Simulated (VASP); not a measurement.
# HfTe (Pm-3m) in VASP: further runs, part 2 of 2

VASP 6.6.1.

## 3. Relaxation of cell and atoms, PBE

This run uses another cell than the first one, of 22.15 Å³/atom, 0.997 times its volume.

File INCAR:

```
PREC = Accurate
ENCUT = 600
EDIFF = 1E-6
ISMEAR = 0
SIGMA = 0.1
LREAL = F
LASPH = T
NELM = 60
ALGO = Fast
ISIF = 3
LWAVE = F
LCHARG = F
GGA = PE
IBRION = 2
NSW = 100
EDIFFG = -0.01
```

File KPOINTS:

```
Automatic mesh
0
Gamma
  16 16 16
```

File POSCAR:

```
HfTe
1.0
    3.5382059489      0.0000000000      0.0000000000
    0.0000000000      3.5382059489      0.0000000000
    0.0000000000      0.0000000000      3.5382059489
Hf Te
1 1
Direct
    0.5000000000      0.5000000000      0.5000000000
    0.0000000000      0.0000000000      0.0000000000
```

Potentials or basis: VASP PAW PBE potentials, release 64 (Hf_pv, Te).

Launch:

```console
cat potpaw_PBE.64/Hf_pv/POTCAR potpaw_PBE.64/Te/POTCAR > POTCAR
mpirun -np 1 vasp_std > vasp.out
```

OUTCAR:

```text
PREC = Accurate
   ENCUT = 600
   EDIFF = 1E-6
   ISMEAR = 0
   LREAL = F
   LASPH = T
   NELM = 60
   ISIF = 3
   GGA = PE
   IBRION = 2
   NSW = 100
   EDIFFG = -0.01

 ion  position               nearest neighbor table
   1  0.500  0.500  0.500-   2 3.06   2 3.06   2 3.06   2 3.06   2 3.06   2 3.06   2 3.06   2 3.06

   2  0.000  0.000  0.000-   1 3.06   1 3.06   1 3.06   1 3.06   1 3.06   1 3.06   1 3.06   1 3.06

  LATTYP: Found a simple cubic cell.
 ALAT       =     3.5382059489

  Lattice vectors:

 A1 = (   3.5382059489,   0.0000000000,   0.0000000000)
 A2 = (   0.0000000000,   3.5382059489,   0.0000000000)
 A3 = (   0.0000000000,   0.0000000000,   3.5382059489)

Analysis of symmetry for initial positions (statically):
=====================================================================
 Subroutine PRICEL returns:
 Original cell was already a primitive cell.

 Routine SETGRP: Setting up the symmetry group for a
 simple cubic supercell.

 Subroutine GETGRP returns: Found 48 space group operations
 (whereof 48 operations were pure point group operations)
 out of a pool of 48 trial point group operations.

The static configuration has the point symmetry O_h .

Analysis of symmetry for dynamics (positions and initial velocities):
=====================================================================
 Subroutine PRICEL returns:
 Original cell was already a primitive cell.

 Routine SETGRP: Setting up the symmetry group for a
 simple cubic supercell.

 Subroutine GETGRP returns: Found 48 space group operations
 (whereof 48 operations were pure point group operations)
 out of a pool of 48 trial point group operations.

The dynamic configuration has the point symmetry O_h .

 Subroutine INISYM returns: Found 48 space group operations
 (whereof 48 operations are pure point group operations),
 and found     1 'primitive' translations

----------------------------------------------------------------------------------------

[... 118 lines left out ...]
   LHFCALC =     F    Hartree Fock is set to
   AEXX    =    0.0000 exact exchange contribution
   IVDW    =     0    specifies the selected vdW correction
   LEPSILON=     F    determine dielectric tensor
   LRPA    =     F    only Hartree local field effects (RPA)
 conjugate gradient relaxation of ions
 non-spin polarized calculation
 RMM-DIIS sequential band-by-band and
 Gauss-broadening in eV      SIGMA  =   0.10
  energy-cutoff  :      600.00
  volume of cell :       44.29
 maximum number of plane-waves:      1498
   NGX = 15   NGY = 15   NGZ = 15

 number of electron      16.0000002 magnetization

 Free energy of the ion-electron system (eV)
  ---------------------------------------------------
  ext. energy  EPLUGINS =         0.00000000
  ---------------------------------------------------
  free energy    TOTEN  =       -14.13004874 eV

  energy without entropy =      -14.12744918  energy(sigma->0) =      -14.12874896

 E-fermi :   8.7323     XC(G=0): -11.2709

 val. band max:        8.7179907850   @ k =   0.3125   0.2500   0.2500
 cond. band min:       8.7333934406   @ k =   0.1875   0.0625   0.0000
 fundamental gap:      0.0154026556
 Fermi energy:         8.7322931354

 k-point     1 :       0.0000    0.0000    0.0000
  band No.  band energies     occupation
      1     -22.5779      2.00000
      2     -22.5779      2.00000
      3     -22.5779      2.00000
      4      -5.3975      2.00000
      5       6.7464      2.00000
      6       6.7464      2.00000
      7       7.2622      2.00000
      8       7.2622      2.00000
      9       7.2622      2.00000
     10      10.3023      0.00000
     11      11.0981      0.00000
     12      11.0981      0.00000
[... 331 lines left out ...]
 k-point    24 :       0.5000    0.1250    0.0000
  band No.  band energies     occupation
      1     -22.7327      2.00000
      2     -22.5840      2.00000
      3     -22.5601      2.00000
      4      -3.6753      2.00000
      5       1.1234      2.00000
      6       5.7028      2.00000
      7       6.4498      2.00000
      8       7.7239      2.00000
      9      10.8931      0.00000
     10      12.2482      0.00000
     11      12.3699      0.00000
     12      13.6374      0.00000

 [... further k-points ...]
[... 5 lines left out ...]
  --------------------------------------------------------------------------------------
  -------------------------------------------------------------------------------------
  Total       -0.0106284     -0.0106284     -0.0106284      0.0000000     -0.0000000      0.0000000
  in kB       -0.3844417     -0.3844417     -0.3844417      0.0000000     -0.0000000      0.0000000
  external PRESSURE =      -0.3844417 kB  Pullay stress =       0.0000000 kB

 VOLUME and BASIS-vectors are now :
 -----------------------------------------------------------------------------
  energy-cutoff  :      600.00
  volume of cell :       44.29
      direct lattice vectors                 reciprocal lattice vectors
     3.538205949  0.000000000  0.000000000     0.282629110  0.000000000  0.000000000
     0.000000000  3.538205949  0.000000000     0.000000000  0.282629110  0.000000000
     0.000000000  0.000000000  3.538205949     0.000000000  0.000000000  0.282629110

 POSITION                                       TOTAL-FORCE (eV/Angst)
 -----------------------------------------------------------------------------------
      1.76910      1.76910      1.76910         0.000000      0.000000      0.000000
      0.00000      0.00000      0.00000         0.000000      0.000000      0.000000
 -----------------------------------------------------------------------------------
    total drift:                                0.000000      0.000000      0.000000

  FREE ENERGIE OF THE ION-ELECTRON SYSTEM (eV)
  ---------------------------------------------------
  free  energy   TOTEN  =       -14.1300487446 eV

  energy  without entropy=      -14.1274491804  energy(sigma->0) =      -14.12874896

 reached required accuracy - stopping structural energy minimisation
```

OSZICAR:

```text
N       E                     dE             d eps       ncg     rms          rms(c)
DAV:   1     0.402204330836E+02    0.40220E+02   -0.86958E+03  3992   0.132E+03
DAV:   2    -0.123825508768E+02   -0.52603E+02   -0.49247E+02  4796   0.226E+02
DAV:   3    -0.145535786885E+02   -0.21710E+01   -0.21037E+01  5144   0.324E+01
DAV:   4    -0.145850662507E+02   -0.31488E-01   -0.31420E-01  4788   0.438E+00
DAV:   5    -0.145856581899E+02   -0.59194E-03   -0.59151E-03  5240   0.524E-01    0.332E+01
RMM:   6    -0.141700472844E+02    0.41561E+00   -0.70602E-01  4270   0.475E+00    0.212E+01
RMM:   7    -0.141711072442E+02   -0.10600E-02   -0.96590E-01  4400   0.589E+00    0.274E+00
RMM:   8    -0.141320625077E+02    0.39045E-01   -0.20421E-01  4035   0.292E+00    0.375E-01
RMM:   9    -0.141299083407E+02    0.21542E-02   -0.15486E-02  4224   0.908E-01    0.173E-01
RMM:  10    -0.141300284846E+02   -0.12014E-03   -0.28065E-03  4637   0.348E-01    0.104E-01
RMM:  11    -0.141300644465E+02   -0.35962E-04   -0.40720E-04  4469   0.134E-01    0.739E-02
RMM:  12    -0.141300474507E+02    0.16996E-04   -0.12332E-04  4206   0.741E-02    0.135E-02
RMM:  13    -0.141300493842E+02   -0.19335E-05   -0.25240E-05  4555   0.343E-02    0.137E-02
RMM:  14    -0.141300487446E+02    0.63959E-06   -0.32112E-06  3075   0.121E-02
   1 F= -.14130049E+02 E0= -.14128749E+02  d E =-.141300E+02
```

CONTCAR:

```text
HfTe
   1.00000000000000
     3.5382059489000000    0.0000000000000000    0.0000000000000000
     0.0000000000000000    3.5382059489000000    0.0000000000000000
     0.0000000000000000    0.0000000000000000    3.5382059489000000
  Hf              Te
     1     1
Direct
     0.5000000000000000    0.5000000000000000    0.5000000000000000
     0.0000000000000000    0.0000000000000000    0.0000000000000000

  0.00000000E+00  0.00000000E+00  0.00000000E+00
  0.00000000E+00  0.00000000E+00  0.00000000E+00
```

Run time: 51 s. Hardware: 1 thread of Intel Xeon 6975P-C (Granite Rapids), shared host; peak memory 0.25 GiB.

Results:

| Quantity | Value |
| --- | --- |
| Free energy | -14.1300 eV |
| Pressure after relaxing | 0.0 GPa |
| Band gap on the k mesh | none (metal or under the smearing width) |

Final structure:
```yaml
crystal:
  lattice:
    - [3.53821, 0.00000, 0.00000]
    - [0.00000, 3.53821, 0.00000]
    - [0.00000, 0.00000, 3.53821]
  atoms:
    - { symbol: Hf, position: [0.50000, 0.50000, 0.50000] }
    - { symbol: Te, position: [0.00000, 0.00000, 0.00000] }
```

Levels at points of the mesh, in eV from the Fermi level:
```csv
k point,band 4,band 5,band 6,band 7,band 8,band 9,band 10,band 11,band 12
"(0.00, 0.00, 0.00)",-14.13,-1.99,-1.99,-1.47,-1.47,-1.47,1.57,2.37,2.37
"(0.50, 0.00, 0.00)",-12.48,-7.85,-2.47,-2.47,-1.09,2.61,3.56,4.34,4.58
"(0.50, 0.50, 0.00)",-11.92,-5.42,-5.42,-2.72,0.16,0.62,0.62,1.84,4.16
"(0.50, 0.50, 0.50)",-10.48,-6.01,-6.01,-6.01,1.71,1.71,1.71,4.24,4.71
```

Caveat: the relaxation stopped at its first step, so nothing moved.
